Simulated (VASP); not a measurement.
Calculation: optB86b-vdW, VASP's PBE PAW potentials (set 64) (plane waves; VASP).

VASP ran on this input.

**POSCAR**
```
CdS
1
    2.1256211175    -3.6816835946     0.0000000000
    2.1256211175     3.6816835946     0.0000000000
    0.0000000000     0.0000000000     6.9080432235
Cd S
2 2
Direct
  0.6666670000   0.3333330000   0.5000129281
  0.3333330000   0.6666670000   0.0000129281
  0.6666670000   0.3333330000   0.8769870719
  0.3333330000   0.6666670000   0.3769870719
```

**KPOINTS**
```
Automatic mesh
0
Gamma
6 6 4
0 0 0
```

### INCAR
```
ENCUT  =  520   ! plane-wave cut-off (eV)
LREAL  =  .FALSE.
NELM  =  100
SIGMA  =  0.05
PARAM2  =  1.0
LUSE_VDW  =  .TRUE.
ISMEAR  =  0   ! Gaussian
IBRION  =  2   ! conjugate gradients
ISIF  =  4
LASPH  =  .TRUE.   ! aspherical one-centre terms
LMAXMIX  =  4   ! l cut-off of mixed one-centre charges
PREC  =  Accurate
SYSTEM  =  CdS
AGGAC  =  0.0
PARAM1  =  0.1234
NSW  =  30
LCHARG  =  .FALSE.
EDIFF  =  1E-7   ! SCF stop (eV)
GGA  =  MK
ALGO  =  Normal
EDIFFG  =  -0.01   ! ionic stop
LWAVE  =  .FALSE.
```

POTCAR, in this order: Cd S (PBE.64 set). Program: vasp_std.

Output

OUTCAR:
```
 ion  position               nearest neighbor table
   1  0.667  0.333  0.500-   4 2.60   4 2.60   4 2.60   3 2.60
   2  0.333  0.667  0.000-   3 2.60   3 2.60   3 2.60   4 2.60
   3  0.667  0.333  0.877-   2 2.60   2 2.60   2 2.60   1 2.60
   4  0.333  0.667  0.377-   1 2.60   1 2.60   1 2.60   2 2.60
  LATTYP: Found a hexagonal cell.
 ALAT       =     4.2512420804
 C/A-ratio  =     1.6249470373
 Subroutine PRICEL returns:
 Original cell was already a primitive cell.
 Subroutine GETGRP returns: Found 12 space group operations
The static configuration has the point symmetry C_3v.
 The point group associated with its full space group is C_6v.
The dynamic configuration has the point symmetry C_3v.
 Subroutine INISYM returns: Found 12 space group operations
 Subroutine IBZKPT returns following result:
 Found     21 irreducible k-points:

 Following reciprocal coordinates:
            Coordinates               Weight
  0.000000  0.000000  0.000000      1.000000
  0.166667 -0.000000  0.000000      6.000000
  0.333333 -0.000000  0.000000      6.000000
  0.500000 -0.000000  0.000000      3.000000
  0.166667  0.166667  0.000000      6.000000
  0.333333  0.166667  0.000000     12.000000
  0.333333  0.333333  0.000000      2.000000
  0.000000  0.000000  0.250000      2.000000
  0.166667 -0.000000  0.250000     12.000000
  0.333333 -0.000000  0.250000     12.000000
  0.500000 -0.000000  0.250000      6.000000
  0.166667  0.166667  0.250000     12.000000
  0.333333  0.166667  0.250000     24.000000
  0.333333  0.333333  0.250000      4.000000
  0.000000  0.000000  0.500000      1.000000
  0.166667 -0.000000  0.500000      6.000000
  0.333333 -0.000000  0.500000      6.000000
  0.500000 -0.000000  0.500000      3.000000
  0.166667  0.166667  0.500000      6.000000
  0.333333  0.166667  0.500000     12.000000
  0.333333  0.333333  0.500000      2.000000
   k-points           NKPTS =     21   k-points in BZ     NKDIM =     21   number of bands    NBANDS=     22
   number of dos      NEDOS =    301   number of ions     NIONS =      4
   total plane-waves  NPLWV =  55296
   dimension x,y,z NGX =    32 NGY =   32 NGZ =   54
   dimension x,y,z NGXF=    64 NGYF=   64 NGZF=  108
   ions per type =               2   2
   PREC   = accura    normal or accurate (medium, high low for compatibility)
   ISTART =      0    job   : 0-new  1-cont  2-samecut
   ICHARG =      2    charge: 1-file 2-atom 10-const
   ISPIN  =      1    spin polarized calculation?
   LNONCOLLINEAR =      F non collinear calculations
   LSORBIT =      F    spin-orbit coupling
   INIWAV =      1    electr: 0-lowe 1-rand  2-diag
   ENCUT  =  520.0 eV  38.22 Ry    6.18 a.u.   7.90  7.90 12.84*2*pi/ulx,y,z
   NELM   =    100;   NELMIN=  2; NELMDL= -5     # of ELM steps
   EDIFF  = 0.1E-06   stopping-criterion for ELM
   LREAL  =      F    real-space projection
   NLSPLINE    = F    spline interpolate recip. space projectors
   LMAXMIX     =    4 max onsite mixed and CHGCAR
   VOSKOWN=      0    Vosko Wilk Nusair interpolation
   EDIFFG = -.1E-01   stopping-criterion for IOM
   NSW    =     30    number of steps for IOM
   NBLOCK =      1;   KBLOCK =     30    inner block; outer block
   IBRION =      2    ionic relax: 0-MD 1-quasi-New 2-CG
   NFREE  =      1    steps in history (QN), initial steepest desc. (CG)
   ISIF   =      4    stress and relaxation
   ISYM   =      2    0-nonsym 1-usesym 2-fastsym
   TEIN   =    0.0    initial temperature
   TEBEG  =    0.0;   TEEND  =   0.0 temperature during run
   SMASS  =  -3.00    Nose mass-parameter (am)
   PSTRESS=    0.0 pullay stress
   NELECT =      36.0000    total number of electrons
   EFERMI =   0.00;   METHOD = LEGACY
   ISMEAR =     0;   SIGMA  =   0.05  broadening in eV -4-tet -1-fermi 0-gaus
...
```

**OSZICAR**
```
       N       E                     dE             d eps       ncg     rms          rms(c)
DAV:   1     0.253237914071E+03    0.25324E+03   -0.17455E+04   924   0.148E+03
DAV:   2     0.103841984879E+02   -0.24285E+03   -0.23743E+03  1044   0.352E+02
DAV:   3    -0.382793417152E+01   -0.14212E+02   -0.14163E+02  1098   0.842E+01
DAV:   4    -0.399545874428E+01   -0.16752E+00   -0.16744E+00  1074   0.929E+00
DAV:   5    -0.399847150464E+01   -0.30128E-02   -0.30127E-02  1092   0.120E+00    0.963E+00
DAV:   6    -0.293275981599E+01    0.10657E+01   -0.27137E+00  1176   0.161E+01    0.780E+00
DAV:   7    -0.292286104379E+01    0.98988E-02   -0.66340E-01  1044   0.479E+00    0.400E+00
DAV:   8    -0.292180183963E+01    0.10592E-02   -0.86355E-02  1050   0.309E+00    0.436E-01
DAV:   9    -0.291931840527E+01    0.24834E-02   -0.17983E-02  1132   0.160E+00    0.114E-01
DAV:  10    -0.291962616850E+01   -0.30776E-03   -0.12293E-03  1038   0.307E-01    0.101E-01
DAV:  11    -0.291973546826E+01   -0.10930E-03   -0.21265E-04  1100   0.108E-01    0.711E-02
DAV:  12    -0.291972557012E+01    0.98981E-05   -0.13074E-04  1080   0.826E-02    0.698E-03
DAV:  13    -0.291972589789E+01   -0.32777E-06   -0.88978E-06  1044   0.223E-02    0.478E-03
DAV:  14    -0.291972627411E+01   -0.37622E-06   -0.82611E-07  1104   0.708E-03    0.313E-03
DAV:  15    -0.291972600183E+01    0.27228E-06   -0.86805E-07   996   0.882E-03    0.942E-04
DAV:  16    -0.291972600024E+01    0.15821E-08   -0.79641E-08   606   0.190E-03
   1 F= -.29197260E+01 E0= -.29197260E+01  d E =-.291973E+01
```

### OUTCAR
```
------------------------ aborting loop because EDIFF is reached ----------------------------------------
  FORCE on cell =-STRESS in cart. coord.  units (eV):
  Direction    XX          YY          ZZ          XY          YZ          ZX
  --------------------------------------------------------------------------------------
  Total       -2.0075144     -2.0075142     -1.9485433      0.0000000      0.0000000      0.0000000
  in kB      -29.7475971    -29.7475943    -28.8737559      0.0000000      0.0000000      0.0000000
  external PRESSURE =     -29.4563158 kB  Pullay stress =       0.0000000 kB
  volume of cell :      108.12
      direct lattice vectors                 reciprocal lattice vectors
     2.125621118 -3.681683595  0.000000000     0.235225363 -0.135807434  0.000000000
     2.125621118  3.681683595  0.000000000     0.235225363  0.135807434  0.000000000
     0.000000000  0.000000000  6.908043223     0.000000000  0.000000000  0.144758793
  FREE ENERGIE OF THE ION-ELECTRON SYSTEM (eV)
  ---------------------------------------------------
  free  energy   TOTEN  =        -2.9197260002 eV

  energy  without entropy=       -2.9197260002  energy(sigma->0) =       -2.91972600

 reached required accuracy - stopping structural energy minimisation
```
(Selected blocks of OUTCAR.)

The compound is CdS in the wurtzite structure. This cell is one point of a volume scan, at 1.06 of the reference volume.
